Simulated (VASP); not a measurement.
# VASP on Zn2As: levels and jobs varied

How do the results for Zn2As move with the method? The steps: relaxation of the start cell, reference run, relaxing cell and atoms (PW91 + SOC, through ASE), total energy, forces and stress (PBEsol, cell strained), changed input and relaxing the atoms (LDA, atoms displaced, through ASE). The cell is generated by rule, not measured, and may not be a known phase.

Method: PBE; plane waves and PAW (Zn, As), in the first sound run; inputs show where later runs differ, in VASP 6.6.1.

Most raw output is cut from this account.

**1. The structure**

Before any relaxation, the start is as follows. Symmetry: R-3m, No. 166, trigonal system. Conventional cell: a = 4.702 Å, b = 4.702 Å, c = 8.691 Å, α = 90.00°, β = 90.00°, γ = 120.00°. Nearest to Zn lie 4 Zn at 2.41 to 2.76 Å and 4 As at 2.73 to 3.14 Å. As has 8 Zn at 2.73 to 3.14 Å nearest. Farther neighbours are not listed.

Structure file:

```xyz
3
Lattice="2.3509 1.3573 2.8969 -2.3509 1.3573 2.8969 0.0000 -2.7146 2.8969" Properties=species:S:1:pos:R:3 pbc="T T T"
Zn    0.0000    0.0000    7.4846
Zn    0.0000    0.0000    1.2060
As    0.0000    0.0000    4.3453
```

**2. Relaxation of the start cell**

Properties are meant for the cell that this level of theory prefers, so cell and atoms are relaxed first (ISIF = 3) until forces and stress are small; EDIFFG sets the threshold. PBE, the usual starting point, adds the gradient of the density.

Input file INCAR:

```
SYSTEM = Zn2As
PREC = Accurate
ENCUT = 400
EDIFF = 1E-06
NELM = 100
ISMEAR = -1
SIGMA = 0.05
LREAL = .FALSE.
ALGO = Normal
GGA = PE
LORBIT = 11
LWAVE = .FALSE.
LCHARG = .FALSE.
IBRION = 2
NSW = 60
ISIF = 3
EDIFFG = -0.01
```

Input file POSCAR:

```
Zn2As
1.0
    2.3509165600      1.3573023100      2.8968634200
   -2.3509165600      1.3573023100      2.8968634200
    0.0000000000     -2.7146046100      2.8968634200
Zn As
2 1
Direct
    0.8612314400      0.8612314400      0.8612314400
    0.1387685600      0.1387685600      0.1387685600
    0.5000000000      0.5000000000      0.5000000000
```

Input file KPOINTS:

```
Automatic mesh
0
Gamma
6 6 6
0 0 0
```

PAW data sets: Zn and As (PBE family, release 64).

Launch:

```
$ mpirun -np 1 vasp_std
```

Elapsed: 5.1 min, on 1 MPI rank of AMD EPYC 7R43, shared host; peak memory 0.13 GiB.

This run has no spin polarisation. Its electron count is odd, so without a moment it is a metal by construction. The k-mesh is coarse for a metal. The run keeps the 12 symmetry operations of its start, so it cannot find a distortion of lower symmetry.

Step by step:

```
step  energy less that of the first step (eV)  largest force (eV/Å)  pressure (GPa)  volume (Å³)
   1                                   0.0000                1.0998           -0.06        55.46
   2                                  -0.0967                0.7686           -0.60        55.41
   3                                  -0.2274                0.5188           -0.84        55.29
   4                                  -0.4304                0.4847            0.05        55.05
   5                                  -0.3248                1.2742            6.07        54.57
   6                                  -0.5263                0.3353            0.84        54.93
   7                                  -0.5132                0.4959            3.50        54.69
   8                                  -0.5604                0.0993            1.72        54.84
   9                                  -0.5622                0.0023            2.03        54.81
  10                                  -0.5111                0.0456           -3.82        60.76
  11                                  -0.5725                0.0190           -0.04        56.47
  12                                  -0.5725                0.0180            0.08        56.38
  13                                  -0.5725                0.0186            0.02        56.41
  14                                  -0.5725                0.0146           -0.15        56.53
  15                                  -0.5726                0.0020           -0.04        56.47
```

```
conventional cell, symmetrised  before  after  change
                         a (Å)   4.702  4.682  -0.4 %
                         b (Å)   4.702  4.682  -0.4 %
                         c (Å)   8.691  8.924  +2.7 %
              volume (Å³/atom)   18.49  18.82  +1.8 %
```

The atoms that moved most (Å, as changes of fractional coordinates times the final cell):

```
atom     dx     dy      dz  length
 Zn2  0.000  0.000   0.651   0.651
 Zn1  0.000  0.000  -0.651   0.651
```

The relaxed structure:

```cif
data_structure
_symmetry_space_group_name_H-M 'P 1'
_symmetry_Int_Tables_number 1
_cell_length_a 4.0194
_cell_length_b 4.0194
_cell_length_c 4.0194
_cell_angle_alpha 71.242
_cell_angle_beta 71.242
_cell_angle_gamma 71.242
_cell_volume 56.47
loop_
_atom_site_label
_atom_site_type_symbol
_atom_site_fract_x
_atom_site_fract_y
_atom_site_fract_z
_atom_site_occupancy
Zn1 Zn 0.78833 0.78833 0.78833 1
Zn2 Zn 0.21167 0.21167 0.21167 1
As3 As 0.50000 0.50000 0.50000 1
```

This step gave:

```
electrons                       : 29
bands                           : 18
irreducible k-points            : 32
symmetry operations             : 12
free energy (TOTEN)             : -6.827 eV
energy at zero smearing         : -6.826 eV
Fermi energy                    : 3.342 eV
pressure                        : -0.04262 GPa
metallic                        : yes
SCF cycles over all ionic steps : 122
```

It ends with a largest force of 0.002 eV/Å and a pressure of -0.04 GPa.

**3. Reference run**

A single point gives energy, forces and stress at these settings.

Edit INCAR of step 2 so:

```diff
@@ -13,5 +13,2 @@
 LCHARG = .FALSE.
-IBRION = 2
-NSW = 60
-ISIF = 3
-EDIFFG = -0.01
+ISIF = 2
```

Input file POSCAR:

```
Zn2As
1.0
    2.3409709254      1.3515601953      2.9746342442
   -2.3409709254      1.3515601953      2.9746342442
    0.0000000000     -2.7031203804      2.9746342441
Zn As
2 1
Direct
    0.7883253210      0.7883253210      0.7883253210
    0.2116746790      0.2116746790      0.2116746790
    0.5000000000      0.5000000000      0.5000000000
```

KPOINTS is that of step 2.

Launch:

```
$ mpirun -np 1 vasp_std
```

Elapsed: 29 s, on 1 MPI rank; peak memory 0.12 GiB.

This step gave:

```
SCF cycles              : 12
free energy (TOTEN)     : -6.830 eV
energy at zero smearing : -6.828 eV
pressure                : -0.02338 GPa
```

The pressure is -0.02 GPa and the largest force 0.002 eV/Å.

**4. Relaxing cell and atoms (PW91 + SOC, through ASE)**

This step: PW91, spin-orbit coupling, spin-polarised from a ferromagnetic start; plane waves and PAW (Zn, As); invented cell (VASP 6.6.1).

The start need not lie at this functional's minimum. ISIF = 3 frees volume, shape and positions, and EDIFFG sets the threshold on forces and stress at which the search stops. PW91 is the forerunner of PBE and gives much the same. Spin-orbit coupling needs spinors and the noncollinear program, where each band holds one electron.

Input file run.py:

```python
import numpy as np
from ase.calculators.vasp import Vasp
from ase import Atoms

atoms = Atoms(['Zn', 'Zn', 'As'],
              cell=[[2.34097093, 1.3515602, 2.97463424], [-2.34097093, 1.3515602, 2.97463424], [0.0, -2.70312038, 2.97463424]],
              scaled_positions=[[0.78832532, 0.78832532, 0.78832532], [0.21167468, 0.21167468, 0.21167468], [0.5, 0.5, 0.5]],
              pbc=True)

calc = Vasp(
    pp='PBE',
    prec='Accurate',
    encut=400,
    ediff=1e-06,
    nelm=100,
    ismear=-1,
    sigma=0.02,
    lreal=False,
    algo='Normal',
    gga='91',
    lnoncollinear=True,
    nbands=40,
    gga_compat=False,
    lasph=True,
    lsorbit=True,
    lorbmom=True,
    isym=-1,
    lorbit=11,
    lwave=False,
    lcharg=False,
    ibrion=2,
    nsw=60,
    isif=3,
    ediffg=-0.01,
    pp_version='64',
    setups={'Zn': '', 'As': ''},
    kpts=(5, 5, 5),
    gamma=True,
    txt='vasp.out',
    custom={'MAGMOM': '0.289 0.289 0.289 0.289 0.289 0.289 0 0 0'},
)
atoms.calc = calc

print("energy (eV):", round(atoms.get_potential_energy(), 6))
print("Fermi level (eV):", round(calc.get_fermi_level(), 4))
print("forces (eV/A):")
print(np.round(atoms.get_forces(), 4))
print("stress (GPa, Voigt, tension positive):", np.round(atoms.get_stress() * 160.21766, 3))
print("cell (A, degrees):", np.round(atoms.cell.cellpar(), 4))
print("volume (A^3):", round(atoms.get_volume(), 4))
print("positions:")
print(np.round(atoms.get_scaled_positions(), 5))
```

Launch:

```
$ export ASE_VASP_COMMAND="mpirun -np 1 vasp_ncl"
$ python run.py
```

Run time: 10 min. Hardware: 1 MPI rank; peak memory 0.38 GiB.

The run was stopped at its time limit, by a STOPCAR file.

More ranks or a longer limit would be the way on.

**5. Total energy, forces and stress (PBEsol, cell strained), changed input**

This step: PBEsol, spin-polarised from an antiferromagnetic start; plane waves and PAW (Zn_sv_GW, As_GW); invented cell (VASP 6.6.1).

A single point gives energy, forces and stress at these settings. PBEsol restores the gradient expansion of exchange and is tuned for the cells of solids. Some settings are moved from the usual, to see what they do.

Input file INCAR:

```
SYSTEM = Zn2As
PREC = Accurate
ENCUT = 530
EDIFF = 1E-06
NELM = 100
ISMEAR = 1
SIGMA = 0.1
LREAL = Auto
ALGO = Normal
GGA = PS
ISPIN = 2
MAGMOM = 0.5 -0.5 0
LORBIT = 11
LWAVE = .FALSE.
LCHARG = .FALSE.
ISIF = 2
```

Input file POSCAR:

```
Zn2As
1.0
    2.3001800000      1.4248410000      3.0388520000
   -2.3397820000      1.4011910000      3.0807630000
   -0.0402830000     -2.6101800000      2.9617330000
Zn As
2 1
Direct
    0.7883253210      0.7883253210      0.7883253210
    0.2116746790      0.2116746790      0.2116746790
    0.5000000000      0.5000000000      0.5000000000
```

Input file KPOINTS:

```
Automatic mesh
0
Gamma
4 4 4
0 0 0
```

PAW data sets: Zn_sv_GW and As_GW (PBE family, release 64).

Launch:

```
$ mpirun -np 1 vasp_std
```

Run time: 5.7 min. Hardware: 1 MPI rank; peak memory 0.22 GiB.

The run converged; its settings lie outside those of the reference runs, so its numbers are set aside.

Settings moved from the usual: k-mesh = 4×4×4 and LREAL = Auto.

**6. Relaxing the atoms (LDA, atoms displaced, through ASE)**

This step: LDA; plane waves and PAW (Zn, As_d); invented cell (VASP 6.6.1).

With the cell held (ISIF = 2), the atoms move to where the forces vanish. LDA, the lowest rung, knows the local density alone.

Input file run.py:

```python
import numpy as np
from ase.calculators.vasp import Vasp
from ase.io import read

atoms = read('Zn2As.xyz')

calc = Vasp(
    xc='lda',
    pp='LDA',
    prec='Accurate',
    encut=400,
    ediff=1e-06,
    nelm=100,
    ismear=0,
    sigma=0.05,
    lreal=False,
    algo='Normal',
    lorbit=11,
    lwave=False,
    lcharg=False,
    ibrion=2,
    nsw=60,
    isif=2,
    ediffg=-0.01,
    pp_version='64',
    setups={'Zn': '', 'As': '_d'},
    kpts=(6, 6, 6),
    gamma=True,
    txt='vasp.out',
)
atoms.calc = calc

print("energy (eV):", round(atoms.get_potential_energy(), 6))
print("Fermi level (eV):", round(calc.get_fermi_level(), 4))
print("forces (eV/A):")
print(np.round(atoms.get_forces(), 4))
print("stress (GPa, Voigt, tension positive):", np.round(atoms.get_stress() * 160.21766, 3))
print("cell (A, degrees):", np.round(atoms.cell.cellpar(), 4))
print("volume (A^3):", round(atoms.get_volume(), 4))
print("positions:")
print(np.round(atoms.get_scaled_positions(), 5))
```

Input file Zn2As.xyz:

```xyz
3
Lattice="2.3409709254 1.3515601953 2.9746342442 -2.3409709254 1.3515601953 2.9746342442 0.0000000000 -2.7031203804 2.9746342441" Properties=species:S:1:pos:R:3 pbc="T T T"
Zn     0.0126506069      0.0096068979      7.0337249455
Zn    -0.0550970917      0.0226007916      1.8160142061
As    -0.0153193137      0.0041682167      4.4275764929
```

Potentials, in the order of the species: Zn and As_d (LDA family, release 64).

Launch:

```
$ export ASE_VASP_COMMAND="mpirun -np 1 vasp_std"
$ python run.py
```

Run time: 7.3 min. Hardware: 1 MPI rank; peak memory 0.17 GiB.

The steps of the relaxation:

```
step  energy less that of the first step (eV)  largest force (eV/Å)
   1                                   0.0000                0.2527
   2                                  -0.0054                0.2087
   3                                  -0.0153                0.0739
   4                                  -0.0064                0.2108
   5                                  -0.0167                0.0189
   6                                  -0.0167                0.0185
   7                                  -0.0168                0.0113
   8                                  -0.0168                0.0067
```

The atoms that moved most (Å):

```
atom      dx      dy      dz  length
 Zn2   0.036  -0.010   0.059   0.070
 Zn1  -0.034   0.004  -0.057   0.067
 As3  -0.002   0.005  -0.001   0.006
```

Final coordinates:

```xyz
3
Lattice="2.3410 1.3516 2.9746 -2.3410 1.3516 2.9746 0.0000 -2.7031 2.9746" Properties=species:S:1:pos:R:3 pbc="T T T"
Zn   -0.0212    0.0139    6.9763
Zn   -0.0192    0.0131    1.8748
As   -0.0174    0.0094    4.4263
```

This step gave:

```yaml
electrons: 39
bands: 23
irreducible_k_points: 112
symmetry_operations: 1
free_energy_toten: -8.877 eV
energy_at_zero_smearing: -8.876 eV
fermi_energy: 2.510 eV
pressure: -5.997 GPa
scf_cycles_over_all_ionic_steps: 46
```

It ends with a largest force of 0.007 eV/Å.

First to last step the energy falls by 0.017 eV; the largest move, 0.07 Å, is that of Zn2.

**7. Results**

```json
{
  "relaxed volume (PBE, 6×6×6 mesh)": "18.82 Å³/atom",
  "relaxed conventional cell a, b, c (PBE, 6×6×6 mesh)": "4.682, 4.682, 8.924 Å; angles 90.0, 90.0, 120.0°",
  "space group after relaxing, within 0.02 Å (held by the run) (PBE, 6×6×6 mesh)": "R-3m (No. 166)",
  "pressure (PBE, 6×6×6 mesh)": "-0.0234 GPa",
  "energy gained by relaxing the atoms (LDA, 6×6×6 mesh, atoms displaced)": "5.59 meV/atom"
}
```

What this shows: Total energies from different functionals or data sets have different zeros and can't be compared. Relaxation of the start cell: The cell grew by 1.8 % in volume. From the first step to the last the energy fell by 0.573 eV, and the largest move was 0.65 Å (Zn2 and 1 other atom alike). Relaxing the atoms (LDA, atoms displaced, through ASE): First to last step the energy falls by 0.017 eV; the largest move, 0.07 Å, is that of Zn2. Spin-orbit coupling is left out; it would split some degenerate bands. The k-sampling is coarse for a metal, so the Fermi level, pressures and the shape of the cell carry errors. With an odd electron count and no spin the cell is a metal by construction. No search among competing phases was made. All values are for a static lattice at zero temperature.

[Lines on the potential files, build, host, timing and source positions are cut from VASP's logs without a mark.]

[Logs are printed without paths, hosts, clocks, repeated set-up lines and the standing remarks that a program may print on its own settings, such as how far it seeks lower states.]

[Hosts, paths, dates, database ids (printed as entryN), source tags and the programs' standing remarks are cut or masked in the printed files.]

[A measured line is paired with the nearest computed mode of its activity, which favours agreement.]

[In band tables of VASP the shares of atoms and orbitals are scaled to a sum of 1 inside the atoms' spheres.]
